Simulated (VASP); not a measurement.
```yaml
crystal:
  lattice:
    - [0.00000, 2.24475, 2.32753]
    - [2.35202, 0.00000, 2.32753]
    - [2.35202, 2.24475, 0.00000]
  atoms:
    - { symbol: Li, position: [0.25000, 0.25000, 0.25000] }
    - { symbol: Li, position: [0.75000, 0.75000, 0.75000] }
    - { symbol: O, position: [0.98505, 0.01495, 0.01495] }
```

The base run (VASP): PBE GGA, plane waves, VASP's PBE PAW potentials (set 64). Numerical set-up: 520 eV cut-off, 8×8×8 Γ-centred mesh, Gaussian smearing of 0.050 eV, potentials Li_sv O.

One setting is varied; ΔE counts from the most expensive setting. The base run took about 40 core-seconds. Costs are core time on shared hosts, one run each; read them as rough ratios.

The pressure holds a Pulay error that falls with the cut-off, as the column shows.

| setting | cost over the base run | electronic steps | ΔE (meV/atom) | pressure (GPa) |
|---|---|---|---|---|
| ENCUT = 275 | about 1/2 | 13 | -500.7 | -53.63 |
| ENCUT = 375 | within a factor of 2 | 12 | -29.3 | -13.48 |
| ENCUT = 500 | within a factor of 2 | 13 | 3.1 | 0.60 |
| base run | reference | 13 | 3.1 | 0.83 |
| ENCUT = 575 | within a factor of 2 | 13 | 2.6 | 0.68 |
| ENCUT = 700 | within a factor of 2 | 13 | 0.3 | 0.35 |
| ENCUT = 625 | within a factor of 2 | 13 | 1.6 | 0.39 |
| ENCUT = 750 | within a factor of 2 | 13 | 0.0 | 0.50 |

Left out are runs that failed, have no time on record or changed the cell.

The compound is Li2O in the antifluorite structure. The cell was not relaxed at this level, it is distorted from the ideal structure.
